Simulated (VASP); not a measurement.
Level of theory: PBE GGA, VASP's PBE PAW potentials (set 64) (plane waves; VASP 6.6.1).

VASP input:

INCAR:
```
ALGO  =  Normal
EDIFF  =  1E-6
EDIFFG  =  -0.01
ENCUT  =  530
GGA  =  PE
IBRION  =  2
ISIF  =  3
ISMEAR  =  1
LASPH  =  .TRUE.
LCHARG  =  .FALSE.
LMAXMIX  =  4
LREAL  =  .FALSE.
LWAVE  =  .FALSE.
NELM  =  100
NSW  =  60
PREC  =  Accurate
SIGMA  =  0.1
SYSTEM  =  NbN
```

### POSCAR
```
NbN
1
    0.0000000000     2.1950000000     2.1950000000
    2.1950000000     0.0000000000     2.1950000000
    2.1950000000     2.1950000000     0.0000000000
Nb N
1 1
Direct
  0.0000000000   0.0000000000   0.0000000000
  0.5000000000   0.5000000000   0.5000000000
```

### KPOINTS
```
K-points
0
Gamma
 13 13 13
0 0 0
```

POTCAR, in this order: Nb_sv N (PBE.64 set). Program: vasp_std.

The resulting files:

### OSZICAR
```
       N       E                     dE             d eps       ncg     rms          rms(c)
DAV:   1     0.171570390781E+03    0.17157E+03   -0.10577E+04  2184   0.148E+03
DAV:   2    -0.136800775746E+02   -0.18525E+03   -0.17904E+03  2574   0.506E+02
DAV:   3    -0.233796593587E+02   -0.96996E+01   -0.94391E+01  3074   0.100E+02
DAV:   4    -0.239626585704E+02   -0.58300E+00   -0.57888E+00  3322   0.237E+01
DAV:   5    -0.239798235992E+02   -0.17165E-01   -0.17142E-01  3173   0.328E+00    0.129E+01
DAV:   6    -0.206859004233E+02    0.32939E+01   -0.15733E+01  3543   0.386E+01    0.459E+00
DAV:   7    -0.205475143661E+02    0.13839E+00   -0.80159E-01  3103   0.101E+01    0.276E+00
DAV:   8    -0.205360788106E+02    0.11436E-01   -0.17739E-01  2996   0.463E+00    0.843E-01
DAV:   9    -0.205323742774E+02    0.37045E-02   -0.34539E-02  3029   0.194E+00    0.453E-01
DAV:  10    -0.205325843520E+02   -0.21007E-03   -0.22268E-03  3257   0.603E-01    0.159E-01
DAV:  11    -0.205324790131E+02    0.10534E-03   -0.69205E-04  2826   0.266E-01    0.391E-02
DAV:  12    -0.205324773632E+02    0.16499E-05   -0.39831E-05  2952   0.775E-02    0.863E-03
DAV:  13    -0.205324776238E+02   -0.26062E-06   -0.23923E-06  2324   0.230E-02
   1 F= -.20532478E+02 E0= -.20532683E+02  d E =-.205325E+02
       N       E                     dE             d eps       ncg     rms          rms(c)
DAV:   1    -0.209245327727E+02   -0.39206E+00   -0.15025E+01  2359   0.571E+01    0.474E+00
DAV:   2    -0.205790069418E+02    0.34553E+00   -0.11572E+00  2832   0.152E+01    0.200E+00
DAV:   3    -0.204974489120E+02    0.81558E-01   -0.38648E-01  3885   0.637E+00    0.602E-01
DAV:   4    -0.205028601934E+02   -0.54113E-02   -0.15016E-02  4030   0.103E+00    0.468E-01
DAV:   5    -0.205054779226E+02   -0.26177E-02   -0.13977E-03  3641   0.306E-01    0.326E-01
DAV:   6    -0.205096788216E+02   -0.42009E-02   -0.87003E-03  3902   0.641E-01    0.878E-02
DAV:   7    -0.205097228696E+02   -0.44048E-04   -0.28016E-04  2546   0.170E-01    0.284E-02
DAV:   8    -0.205097161504E+02    0.67192E-05   -0.18046E-05  3750   0.516E-02    0.252E-03
DAV:   9    -0.205097176075E+02   -0.14571E-05   -0.15371E-06  2109   0.662E-03    0.201E-03
DAV:  10    -0.205097178205E+02   -0.21300E-06   -0.15039E-07  1207   0.527E-03
   2 F= -.20509718E+02 E0= -.20509965E+02  d E =0.227598E-01
       N       E                     dE             d eps       ncg     rms          rms(c)
DAV:   1    -0.207357069412E+02   -0.22599E+00   -0.68043E+00  2269   0.381E+01    0.356E+00
DAV:   2    -0.205671142728E+02    0.16859E+00   -0.45433E-01  2685   0.978E+00    0.130E+00
DAV:   3    -0.205335884151E+02    0.33526E-01   -0.20489E-01  3569   0.462E+00    0.590E-01
DAV:   4    -0.205368611369E+02   -0.32727E-02   -0.54352E-03  2878   0.792E-01    0.332E-01
DAV:   5    -0.205401767583E+02   -0.33156E-02   -0.93682E-03  3879   0.546E-01    0.102E-01
DAV:   6    -0.205401587953E+02    0.17963E-04   -0.11722E-04  2388   0.110E-01    0.709E-02
DAV:   7    -0.205402301414E+02   -0.71346E-04   -0.81759E-05  2623   0.157E-01    0.105E-02
DAV:   8    -0.205402305803E+02   -0.43890E-06   -0.70076E-06  3459   0.162E-02
   3 F= -.20540231E+02 E0= -.20540452E+02  d E =-.775296E-02
```

**OUTCAR**
```
------------------------ aborting loop because EDIFF is reached ----------------------------------------
  FORCE on cell =-STRESS in cart. coord.  units (eV):
  Direction    XX          YY          ZZ          XY          YZ          ZX
  --------------------------------------------------------------------------------------
  Total       -0.0084313     -0.0084313     -0.0084313      0.0000000      0.0000000      0.0000000
  in kB       -0.6263748     -0.6263748     -0.6263748      0.0000000      0.0000000      0.0000000
  external PRESSURE =      -0.6263748 kB  Pullay stress =       0.0000000 kB
  volume of cell :       21.57
      direct lattice vectors                 reciprocal lattice vectors
     0.000000000  2.209259349  2.209259349    -0.226320192  0.226320192  0.226320192
     2.209259349 -0.000000000  2.209259349     0.226320192 -0.226320192  0.226320192
     2.209259349  2.209259349  0.000000000     0.226320192  0.226320192 -0.226320192
  FREE ENERGIE OF THE ION-ELECTRON SYSTEM (eV)
  ---------------------------------------------------
  free  energy   TOTEN  =       -20.5402305803 eV

  energy  without entropy=      -20.5408952383  energy(sigma->0) =      -20.54045213

 reached required accuracy - stopping structural energy minimisation
```
(Selected blocks of OUTCAR.)

CONTCAR:
```
NbN
   1.00000000000000
     0.0000000000000000    2.2092593487260648    2.2092593487260648
     2.2092593487260648   -0.0000000000000000    2.2092593487260648
     2.2092593487260648    2.2092593487260648    0.0000000000000000
  Nb              N
     1     1
Direct
     0.0000000000000000    0.0000000000000000    0.0000000000000000
     0.5000000000000000    0.5000000000000000    0.5000000000000000
```

The compound is NbN in the rock salt structure, the cubic δ form, which competes with hexagonal ones. This run relaxes it. Symmetry was kept, so distortions that lower it aren't found. VASP warned that the highest band is occupied, so more bands are needed.
